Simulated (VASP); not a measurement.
Consider the following.

```yaml
crystal:
  lattice:
    - [3.33895, 0.00000, 0.00000]
    - [-1.66948, 2.89162, 0.00000]
    - [0.00000, 0.00000, 17.58547]
  atoms:
    - { symbol: Ta, position: [0.66667, 0.33333, 0.25000] }
    - { symbol: Ta, position: [0.33333, 0.66667, 0.75000] }
    - { symbol: S, position: [0.00000, 0.00000, 0.33811] }
    - { symbol: S, position: [0.00000, 0.00000, 0.66189] }
    - { symbol: S, position: [0.00000, 0.00000, 0.83811] }
    - { symbol: S, position: [0.00000, 0.00000, 0.16189] }
```

These are LDA (Ceperley-Alder, Perdew-Zunger), VASP's LDA PAW potentials (set 64) (plane waves; VASP 6.6.1) values and carry that method's errors. Run with 300 eV cut-off, 8×8×2 Γ-centred mesh, Fermi-Dirac smearing of 0.10 eV, potentials Ta_pv S.

At this cut-off the stress carries a Pulay error, which pulls relaxed volumes low.

**Question.** Give the stress tensor in GPa (positive for a compressed cell).

**Answer.** 
```
-4.28   0.00   0.00
 0.00  -4.28   0.00
 0.00   0.00  -2.39
```
The pressure is its mean diagonal, -3.65 GPa.

The structure comes from a computed database's TaS2 entry (P6_3/mmc); how it stands against other phases isn't given here. The cell was not relaxed at this level.
